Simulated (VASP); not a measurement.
Li3N (alpha): the cohesive energy from VASP (plane waves, PAW) at several levels of theory. Atoms are spin-polarised in a large box without symmetry, with the spin fixed by Hund's rule, and may not be in the lowest state of each functional; no zero-point energy is added.

```tsv
level	cohesive energy (eV/atom)
LDA	3.41
PBE	2.90
PBEsol	3.02
```

The cell of the LDA run:

```yaml
crystal:
  lattice:
    - [1.77393, -3.07253, 0.00000]
    - [1.77393, 3.07253, 0.00000]
    - [0.00000, 0.00000, 3.78933]
  atoms:
    - { symbol: Li, position: [0.33333, 0.66667, 0.00000] }
    - { symbol: Li, position: [0.66667, 0.33333, 0.00000] }
    - { symbol: Li, position: [0.00000, 0.00000, 0.50000] }
    - { symbol: N, position: [0.00000, 0.00000, 0.00000] }
```

Only levels that ran to the end are used. Left out are those held back, those with too coarse a band path, GW runs whose mesh misses a band edge, hybrids' fits of cells that aren't cubic and levels without matching references; a question may draw on a part of the rest.
